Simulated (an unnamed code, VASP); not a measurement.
# Cross-check of Ti28Si19O94 (undercooled, nearly rigid 60TiO2-40SiO2 (mol %) at 1500 K) between VASP and the unnamed code, part 2 of 2

One calculation is typed for both programs; each brings its own data sets. How far apart do they land? Of the first pair: The structure shown is the start of the unnamed-code relaxation below; VASP solves that cell, so the two are compared at the walk's first step.

VASP 6.6.1 and the unnamed code.

So far. Step 5 (unnamed code: relaxation, revPBE): This is the run of step 2 again, met here at its other cell.

## Step 6: VASP: single point, revPBE, relaxed atoms in a fixed cell, pair 2

Level of this step: revPBE, spin-polarised from a ferromagnetic start; plane waves and PAW (Ti_sv, Si, O) (VASP).

The same cell, functional, mesh and smearing now go to VASP, with its own data sets.

INCAR reads:

```
SYSTEM = Ti28Si19O94
PREC = Accurate
ENCUT = 520
EDIFF = 1E-06
NELM = 200
ISMEAR = -1
SIGMA = 0.01
LREAL = Auto
ALGO = Normal
GGA = RE
NELECT = 975
NBANDS = 586
ISPIN = 2
MAGMOM = -0 0 0 -0.01 -0 -0 -0 -0 -0 -0 -0 -0 -0 -0 -0 -0 -0 -0.02 -0 -0 -0 -0 -0 0 -0 0 -0.01 -0 -0 0 -0 -0 -0 0 -0 -0 0 0 0 -0 0 0 0 0 -0 0 -0 0 0 0 0 0 0 0 0 0 0 0 -0 0 0 0.28 0 0 0 0 0 0 0 0 0 -0 0 -0 0 0 0 0 0 0 0 0 0 0 0 0 0.01 0.02 0 0 0 0 -0 0 0 0 0 0 0.09 0.03 0 0.01 0 0 0 0 0.24 0 0 0 0 0 0 0 0.04 0 0 0 0 0 0 0 0 0 0 0 0 0 0.07 0 0 0 0 0 0 0 0 0 0 0 0
LASPH = .TRUE.
LMAXMIX = 4
LORBIT = 11
LWAVE = .FALSE.
LCHARG = .FALSE.
ISIF = 2
GGA_COMPAT = .FALSE.
```

POSCAR reads:

```
Ti28Si19O94
1.0
   12.9008600000      0.0000000000      0.0000000000
    0.0000000000     12.9008600000      0.0000000000
    0.0000000000      0.0000000000     12.9008600000
Ti Si O
28 19 94
Direct
    0.5117200000      0.9318500000      0.8093800000
    0.8107200000      0.6843700000      0.6949100000
    0.4946800000      0.1323200000      0.0904800000
    0.3318100000      0.8579500000      0.3227800000
    0.6812500000      0.2762700000      0.9248700000
    0.9136100000      0.8080900000      0.2821200000
    0.4876800000      0.8742900000      0.0793300000
    0.1106400000      0.9383600000      0.9988900000
    0.1129200000      0.3146400000      0.0306400000
    0.8049700000      0.2766400000      0.5820100000
    0.9801100000      0.0345600000      0.4123900000
    0.9074600000      0.4620300000      0.2449300000
    0.7349900000      0.6308600000      0.3398900000
    0.5932300000      0.8409500000      0.3198000000
    0.6076300000      0.4666200000      0.5300400000
    0.1271700000      0.4905600000      0.6146600000
    0.6222400000      0.8293400000      0.5823200000
    0.2612800000      0.7321500000      0.0998100000
    0.2828700000      0.9810300000      0.7946900000
    0.5767800000      0.4371300000      0.0986000000
    0.4752300000      0.1962800000      0.7424500000
    0.2356700000      0.3063700000      0.3708200000
    0.3473700000      0.3652200000      0.1339300000
    0.9403900000      0.8778000000      0.7990900000
    0.7448700000      0.6193700000      0.9774200000
    0.0697200000      0.2686900000      0.7721500000
    0.2313700000      0.6932400000      0.5005000000
    0.5511400000      0.5785600000      0.7788800000
    0.0985400000      0.6295200000      0.2651900000
    0.6922300000      0.0431200000      0.9296700000
[... 105 atom lines left out ...]
    0.4177500000      0.0539500000      0.7883900000
    0.1296300000      0.1772100000      0.6835300000
    0.8900000000      0.0036100000      0.7542900000
    0.6004800000      0.5168900000      0.6603800000
    0.2061000000      0.0015800000      0.9087300000
    0.4322600000      0.0072500000      0.0892400000
```

KPOINTS reads:

```
Automatic mesh
0
Gamma
1 1 1
0 0 0
```

PAW data sets: Ti_sv, Si and O (PBE family, release 64).

Command:

```
$ export OMP_NUM_THREADS=3
$ mpirun -np 1 vasp_gam
```

What it wrote:

```text
[banner, memory and clock lines left out]
running    1 mpi-ranks, on    1 nodes
[...]
Offloading initialized ...    1 GPUs detected
[...]
[... a notice as in an earlier step ...]

 LDA part: xc-table for (Slater+PW92), standard interpolation
 POSCAR, INCAR and KPOINTS ok, starting setup
[...]
entering main loop
       N       E                     dE             d eps       ncg     rms          rms(c)
DAV:   1     0.162295118193E+05    0.16230E+05   -0.54341E+05  2344   0.186E+03
DAV:   2     0.223155023879E+04   -0.13998E+05   -0.13202E+05  2440   0.556E+02
DAV:   3    -0.110137108506E+04   -0.33329E+04   -0.32095E+04  2712   0.251E+02
DAV:   4    -0.141345404418E+04   -0.31208E+03   -0.31092E+03  3216   0.853E+01
DAV:   5    -0.144416350699E+04   -0.30709E+02   -0.30686E+02  3728   0.203E+01BRMIX: very serious problems
 the old and the new charge density differ
 old charge density:   976.00000 new  974.99999
    0.142E+02
DAV:   6    -0.114952784393E+04    0.29464E+03   -0.18573E+03  3420   0.911E+01    0.573E+01
DAV:   7    -0.115450955459E+04   -0.49817E+01   -0.40917E+02  3440   0.374E+01    0.392E+01
DAV:   8    -0.114974757024E+04    0.47620E+01   -0.47175E+01  3384   0.171E+01    0.138E+01
DAV:   9    -0.115059294094E+04   -0.84537E+00   -0.13824E+01  3496   0.762E+00    0.734E+00
[...]
DAV:  20    -0.115056325552E+04   -0.28837E-04   -0.59682E-05  2544   0.146E-02    0.122E-02
DAV:  21    -0.115056325727E+04   -0.17473E-05   -0.18466E-05  2976   0.813E-03    0.519E-03
DAV:  22    -0.115056325705E+04    0.21751E-06   -0.27741E-06  2048   0.371E-03
   1 F= -.11505633E+04 E0= -.11505633E+04  d E =-.156016E-10  mag=     1.0000
```

OUTCAR, selected parts (step 6):

```text
 magnetization (x)
# of ion       s       p       d       tot
------------------------------------------
    1       -0.000   0.000  -0.000  -0.000
    2        0.000   0.000  -0.000   0.000
    3        0.000   0.000   0.000   0.000
    4       -0.000   0.000  -0.011  -0.011
    5       -0.000  -0.000  -0.000  -0.000
    6       -0.000  -0.000  -0.001  -0.001
[...]
139        0.000   0.000   0.000   0.000
  140        0.000   0.000   0.000   0.000
  141        0.000   0.000   0.000   0.000
--------------------------------------------------
tot          0.007   0.876  -0.055   0.828
```

The run ends at a pressure of 0.73 GPa, with forces up to 0.11 eV/Å.

## Step 7: Side by side

What differs besides the data sets and the points named for the pairs above, as far as they apply: site moments are counted in spheres of each program's own size. Total energies have different zeros and are not compared.

The two programs side by side:

```csv
quantity,unnamed code,VASP,difference
total moment (μB),1.00,1.00,0.00
moment on O62 (μB),0.28,0.30,-0.02
moment on O107 (μB),0.24,0.27,-0.02
moment on O99 (μB),0.09,0.10,-0.01
moment on O129 (μB),0.07,0.07,0.00
```

Forces on 8 of the 141 atoms, those with the largest forces and the largest differences (eV/Å; atoms numbered as in POSCAR):

```csv
atom,"unnamed code x, y, z","VASP x, y, z"
Ti1,"-0.002, 0.010, 0.005","-0.073, 0.015, -0.006"
Ti5,"-0.001, 0.007, -0.002","0.019, -0.063, -0.043"
Ti21,"0.015, -0.003, 0.002","-0.067, -0.065, -0.046"
Ti27,"-0.026, -0.006, -0.014","-0.051, -0.060, 0.004"
O59,"0.007, 0.010, 0.010","-0.018, 0.075, 0.024"
O92,"-0.001, 0.001, 0.002","-0.033, 0.075, -0.004"
O109,"-0.001, -0.002, -0.002","0.092, 0.019, 0.047"
O129,"0.016, 0.019, 0.013","-0.051, 0.008, -0.044"
```

The forces differ by 27 meV/Å r.m.s., where the r.m.s. force is 0.006 eV/Å in the unnamed code and 0.027 eV/Å in VASP: the atoms lie near their places of rest in the unnamed code, so a percentage would say little (all taken over all components). The cell carries a charge of +1 e against a uniform background, so its pressure also hangs on how the neutralising background is counted, and in a defect's cell a gap may be the spacing between its levels.

## Step 8: Outcome

```yaml
r_m_s_force_difference_single_point_revpbe_start_cell_pair_1: 28 meV/Å
r_m_s_force_difference_single_point_revpbe_relaxed_atoms_in_a_fixed_cell_pair_2: 27 meV/Å
```

The r.m.s. force difference is 28 meV/Å (single point, revPBE, start cell, pair 1), beyond the 12 meV/Å picked in this series as the mark of a large difference. What causes the difference of the single point, revPBE, start cell, pair 1 pair stays open here. What causes the difference of the single point, revPBE, relaxed atoms in a fixed cell, pair 2 pair stays open here. How closely two codes agree says nothing of how well the functional describes the real material.

[Lines on the potential files, build, host, timing and source positions are cut from VASP's logs without a mark.]

[Logs are printed without paths, hosts, clocks, repeated set-up lines and the standing remarks that a program may print on its own settings, such as how far it seeks lower states.]

[Hosts, paths, dates, database ids (printed as entryN), source tags and the programs' standing remarks are cut or masked in the printed files.]

[VASP runs that did not converge can be left out without a line of their own.]
